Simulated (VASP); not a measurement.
All values below come from PBEsol GGA, VASP's PBE PAW potentials (set 64) (plane waves; VASP).

A VASP calculation is set up with these files.

File POSCAR:
```
K3Sb
8.4083530
  0.0000000000   0.5000000216   0.5000000216
  0.5000000216   0.0000000000   0.5000000216
  0.5000000216   0.5000000216   0.0000000000
K Sb
3 1
Cart
  0.5000000216   0.5000000216   0.5000000216
  0.7500000324   0.7500000324   0.7500000324
  0.2500000108   0.2500000108   0.2500000108
  0.5000000216   0.0000000000   0.5000000216
```

**INCAR**
```
! general
SYSTEM  = K3Sb
PREC    = Accurate
ENCUT   = 400
LREAL   = .FALSE.
LASPH   = .TRUE.
ICHARG  = 11

! electronic loop
EDIFF   = 1E-7
NELM    = 100
ALGO    = Normal
LMAXMIX = 4

! smearing
ISMEAR  = 0
SIGMA   = 0.05

! functional
GGA     = PS

! output
LWAVE   = .FALSE.
LCHARG  = .FALSE.
LORBIT  = 11
```

**KPOINTS**
```
k-points along high-symmetry lines
15
Line-mode
Reciprocal
  0.000000   0.000000   0.000000 ! GAMMA
  0.500000   0.000000   0.500000 ! X

  0.500000   0.000000   0.500000 ! X
  0.625000   0.250000   0.625000 ! U

  0.375000   0.375000   0.750000 ! K
  0.000000   0.000000   0.000000 ! GAMMA

  0.000000   0.000000   0.000000 ! GAMMA
  0.500000   0.500000   0.500000 ! L

  0.500000   0.500000   0.500000 ! L
  0.500000   0.250000   0.750000 ! W

  0.500000   0.250000   0.750000 ! W
  0.500000   0.000000   0.500000 ! X
```

POTCAR, in this order: K_sv Sb (PBE.64 set). Program: vasp_std. Read from the step before: CHGCAR.

The resulting files:

OSZICAR:
```
       N       E                     dE             d eps       ncg     rms          rms(c)
DAV:   1     0.199193022338E+03    0.19919E+03   -0.12592E+04  3600   0.111E+03
DAV:   2     0.756410287320E+01   -0.19163E+03   -0.18616E+03  4020   0.335E+02
DAV:   3    -0.828065916037E+01   -0.15845E+02   -0.15691E+02  5904   0.761E+01
DAV:   4    -0.913405929458E+01   -0.85340E+00   -0.84738E+00  5108   0.160E+01
DAV:   5    -0.916595413875E+01   -0.31895E-01   -0.31890E-01  5532   0.265E+00
DAV:   6    -0.916655325530E+01   -0.59912E-03   -0.59906E-03  4900   0.424E-01
DAV:   7    -0.916657260614E+01   -0.19351E-04   -0.19350E-04  5656   0.666E-02
DAV:   8    -0.916657300882E+01   -0.40268E-06   -0.40266E-06  5284   0.932E-03
DAV:   9    -0.916657301867E+01   -0.98439E-08   -0.98527E-08  3296   0.153E-03
   1 F= -.91665730E+01 E0= -.91665730E+01  d E =-.374908E-13
```

**OUTCAR**
```
 val. band max:        1.2625165390   @ k =   0.0000   0.0000   0.0000

 cond. band min:       2.0610479070   @ k =   0.0000   0.0000   0.0000



 k-point     1 :       0.0000    0.0000    0.0000
  band No.  band energies     occupation
      1     -30.0309      2.00000
      2     -29.0308      2.00000
      3     -29.0138      2.00000
      4     -13.6054      2.00000
      5     -13.6054      2.00000
      6     -13.6054      2.00000
      7     -12.6629      2.00000
      8     -12.6629      2.00000
      9     -12.6629      2.00000
     10     -12.5525      2.00000
     11     -12.5525      2.00000
     12     -12.5525      2.00000
     13      -5.9697      2.00000
     14       1.2625      2.00000
     15       1.2625      2.00000
     16       1.2625      2.00000
     17       2.0610      0.00000
     18       4.1246      0.00000
     19       4.1246      0.00000
     20       5.0125      0.00000

 k-point     2 :       0.0357    0.0000    0.0357
  band No.  band energies     occupation
      1     -30.0309      2.00000
      2     -29.0307      2.00000
      3     -29.0138      2.00000
      4     -13.6057      2.00000
      5     -13.6057      2.00000
      6     -13.6052      2.00000
      7     -12.6627      2.00000
      8     -12.6627      2.00000
      9     -12.6615      2.00000
     10     -12.5545      2.00000
     11     -12.5525      2.00000
     12     -12.5525      2.00000
     13      -5.9663      2.00000
     14       1.1901      2.00000
     15       1.2618      2.00000
     16       1.2618      2.00000
     17       2.1473      0.00000
     18       4.1340      0.00000
     19       4.1358      0.00000
     20       5.0006      0.00000

 k-point     3 :       0.0714    0.0000    0.0714
  band No.  band energies     occupation
      1     -30.0308      2.00000
      2     -29.0306      2.00000
      3     -29.0141      2.00000
      4     -13.6065      2.00000
      5     -13.6065      2.00000
      6     -13.6048      2.00000
...
```

The density is held fixed in this step, so its total energy and stress have no physical meaning. Unless said otherwise, spin-orbit coupling is left out, though it shifts the bands of the heavy elements here.

The structure comes from a computed database's K3Sb entry (Fm-3m); how it stands against other phases isn't given here. It was relaxed first.
